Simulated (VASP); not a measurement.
All values below come from RPBE GGA, VASP's PBE PAW potentials (set 64) (plane waves; VASP).

The input files of a VASP run:

### POSCAR
```
MnSb
1
    2.0416776940    -3.5362895817     0.0000000000
    2.0416776940     3.5362895817     0.0000000000
    0.0000000000     0.0000000000     5.5778341014
Mn Sb
2 2
Direct
  0.0000000000   0.0000000000   0.5000000000
  0.0000000000   0.0000000000   0.0000000000
  0.3333330000   0.6666670000   0.2500000000
  0.6666670000   0.3333330000   0.7500000000
```

File KPOINTS:
```
K-points
0
G
 9 9 6
```

### INCAR
```
SYSTEM = MnSb
PREC = Accurate; ENCUT = 520; LREAL = .False.
LASPH = .True.
EDIFF = 1E-7; NELM = 100; ALGO = Normal
LMAXMIX = 4
ISMEAR = 1; SIGMA = 0.1
GGA = RP
MAGMOM = 2*3.5 2*-0.1
ISPIN = 2
IBRION = 2; NSW = 30; ISIF = 4
EDIFFG = -0.01
LWAVE = .False.; LCHARG = .False.; LORBIT = 10
```

POTCAR, in this order: Mn_pv Sb (PBE.64 set). Program: vasp_std.

The resulting files:

File OSZICAR:
```
       N       E                     dE             d eps       ncg     rms          rms(c)
DAV:   1     0.308293642889E+03    0.30829E+03   -0.19320E+04  5528   0.144E+03
DAV:   2    -0.930501633129E+01   -0.31760E+03   -0.30687E+03  4975   0.390E+02
DAV:   3    -0.260163153914E+02   -0.16711E+02   -0.16200E+02  5952   0.961E+01
DAV:   4    -0.263972506214E+02   -0.38094E+00   -0.37981E+00  5228   0.140E+01
DAV:   5    -0.264047904839E+02   -0.75399E-02   -0.75375E-02  5723   0.235E+00    0.147E+01
DAV:   6    -0.274952526790E+02   -0.10905E+01   -0.31542E+01  5188   0.553E+01    0.185E+01
DAV:   7    -0.247297813700E+02    0.27655E+01   -0.12229E+01  5066   0.383E+01    0.617E+00
DAV:   8    -0.248226005952E+02   -0.92819E-01   -0.68981E-01  5061   0.482E+00    0.282E+00
DAV:   9    -0.248114010930E+02    0.11200E-01   -0.19037E-01  5128   0.373E+00    0.117E+00
DAV:  10    -0.248149137894E+02   -0.35127E-02   -0.16467E-02  5179   0.101E+00    0.679E-01
DAV:  11    -0.248159366785E+02   -0.10229E-02   -0.23287E-03  5509   0.409E-01    0.325E-01
DAV:  12    -0.248161636400E+02   -0.22696E-03   -0.85387E-04  5502   0.245E-01    0.132E-01
DAV:  13    -0.248161695660E+02   -0.59261E-05   -0.12641E-04  5321   0.808E-02    0.815E-02
DAV:  14    -0.248161943346E+02   -0.24769E-04   -0.10634E-04  5221   0.839E-02    0.219E-02
DAV:  15    -0.248161940822E+02    0.25245E-06   -0.41151E-06  4945   0.140E-02    0.841E-03
DAV:  16    -0.248161931153E+02    0.96682E-06   -0.82871E-07  5280   0.597E-03    0.293E-03
DAV:  17    -0.248161933402E+02   -0.22489E-06   -0.21271E-07  4034   0.254E-03    0.213E-03
DAV:  18    -0.248161935354E+02   -0.19523E-06   -0.34212E-08  2558   0.103E-03    0.485E-04
DAV:  19    -0.248161935653E+02   -0.29891E-07   -0.50979E-09  2438   0.451E-04
   1 F= -.24816194E+02 E0= -.24816361E+02  d E =-.248162E+02  mag=     6.3802
```

### OUTCAR
```
------------------------ aborting loop because EDIFF is reached ----------------------------------------
  FORCE on cell =-STRESS in cart. coord.  units (eV):
  Direction    XX          YY          ZZ          XY          YZ          ZX
  --------------------------------------------------------------------------------------
  Total        1.7314770      1.7314771      1.7645124      0.0000000      0.0000000      0.0000000
  in kB       34.4426632     34.4426648     35.0998052      0.0000000      0.0000000      0.0000000
  external PRESSURE =      34.6617111 kB  Pullay stress =       0.0000000 kB
  volume of cell :       80.54
      direct lattice vectors                 reciprocal lattice vectors
     2.041677694 -3.536289582  0.000000000     0.244896636 -0.141391136  0.000000000
     2.041677694  3.536289582  0.000000000     0.244896636  0.141391136  0.000000000
     0.000000000  0.000000000  5.577834101     0.000000000  0.000000000  0.179281058
 POSITION                                       TOTAL-FORCE (eV/Angst)
 -----------------------------------------------------------------------------------
      0.00000      0.00000      2.78892         0.000000     -0.000000     -0.000000
      0.00000      0.00000      0.00000         0.000000     -0.000000     -0.000000
      2.04168      1.17877      1.39446        -0.000000      0.000000      0.000000
      2.04168     -1.17877      4.18338         0.000000     -0.000000      0.000000
 -----------------------------------------------------------------------------------
    total drift:                                0.000000      0.000000      0.000000
  FREE ENERGIE OF THE ION-ELECTRON SYSTEM (eV)
  ---------------------------------------------------
  free  energy   TOTEN  =       -24.8161935653 eV

  energy  without entropy=      -24.8166962636  energy(sigma->0) =      -24.81636113

 total charge

# of ion       s       p       d       tot
------------------------------------------
    1        0.283   6.234   5.068  11.585
    2        0.283   6.234   5.068  11.585
    3        1.128   1.291   0.050   2.470
    4        1.128   1.291   0.050   2.470
--------------------------------------------------
tot          2.823  15.050  10.235  28.109

 magnetization (x)

# of ion       s       p       d       tot
------------------------------------------
    1        0.034   0.029   3.182   3.245
    2        0.034   0.029   3.182   3.245
    3        0.005  -0.142   0.006  -0.130
    4        0.005  -0.142   0.006  -0.130
--------------------------------------------------
tot          0.078  -0.226   6.377   6.229

 reached required accuracy - stopping structural energy minimisation
```
(Selected blocks of OUTCAR.)

The compound is MnSb in the NiAs type structure. This cell is one point of a volume scan, at 0.94 of the reference volume.
